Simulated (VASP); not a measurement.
VASP runs on TePb (a trial cell in the PtS structure, space group P4_2/mmc) share one base input (PBE GGA, plane waves, VASP's PBE PAW potentials (set 64)) and change the settings named in each case.

KPOINTS:
```
Automatic mesh
0
Gamma
5 5 3
0 0 0
```

### POSCAR
```
TePb
1
    4.5690430000     0.0000000000     0.0000000000
    0.0000000000     4.5690430000     0.0000000000
    0.0000000000     0.0000000000     8.0452020000
Pb Te
2 2
Direct
  0.0000000000   0.5000000000   0.0000000000
  0.5000000000   0.0000000000   0.5000000000
  0.0000000000   0.0000000000   0.2500000000
  0.0000000000   0.0000000000   0.7500000000
```

**INCAR**
```
# general
SYSTEM  = TePb
PREC    = Accurate
ENCUT   = 400   # plane-wave cut-off (eV)
LREAL   = .False.
LASPH   = .True.   # aspherical one-centre terms

# electronic loop
EDIFF   = 1E-6   # SCF stop (eV)
NELM    = 100   # most electronic steps
ALGO    = Normal   # blocked Davidson
LMAXMIX = 4   # l cut-off of mixed one-centre charges

# smearing
ISMEAR  = 0   # Gaussian
SIGMA   = 0.05

# functional
GGA     = PE   # PBE

# ions
ISIF    = 2

# output
LWAVE   = .False.
LCHARG  = .False.
```

POTCAR, in this order: Pb_d Te (PBE.64 set). Program: vasp_std.

```json
[
 {"change": "base run", "E(σ→0) (eV/atom)": "-3.2848", "−TS (eV)": "-0.0077"},
 {"change": "ISMEAR = -1, SIGMA = 0.01", "E(σ→0) (eV/atom)": "-3.2846", "−TS (eV)": "-0.0027"},
 {"change": "ISMEAR = -1, SIGMA = 0.02", "E(σ→0) (eV/atom)": "-3.2848", "−TS (eV)": "-0.0076"},
 {"change": "ISMEAR = 1, SIGMA = 0.02", "E(σ→0) (eV/atom)": "-3.2845", "−TS (eV)": "-0.0008"},
 {"change": "SIGMA = 0.2", "E(σ→0) (eV/atom)": "-3.2871", "−TS (eV)": "-0.0543"},
 {"change": "ISMEAR = 1, SIGMA = 0.1", "E(σ→0) (eV/atom)": "-3.2850", "−TS (eV)": "-0.0061"},
 {"change": "ISMEAR = -5, SIGMA removed", "E(σ→0) (eV/atom)": "-3.2895", "−TS (eV)": "0.0000"},
 {"change": "ISMEAR = -4, SIGMA removed", "E(σ→0) (eV/atom)": "-3.2768", "−TS (eV)": "0.0000"}
]
```
 Unless said otherwise, spin-orbit coupling is left out, though it shifts the bands of the heavy elements here.

Left out are runs that ran out of time, are held back, or changed the cell or the kind of run, fixed moments of cells without a moment, rows past the twelfth, gaps on odd meshes, pressures of charged cells and columns that move by less than the noise.

The structure was generated: TePb was put into the PtS type (P4_2/mmc), which need not be its known phase. The cell was not relaxed at this level. All rows use the one coarse 5 5 3 mesh, so the differences between the tetrahedron runs (ISMEAR = -5 and -4) and the smeared ones largely reflect k-point error, and would shrink on denser meshes.
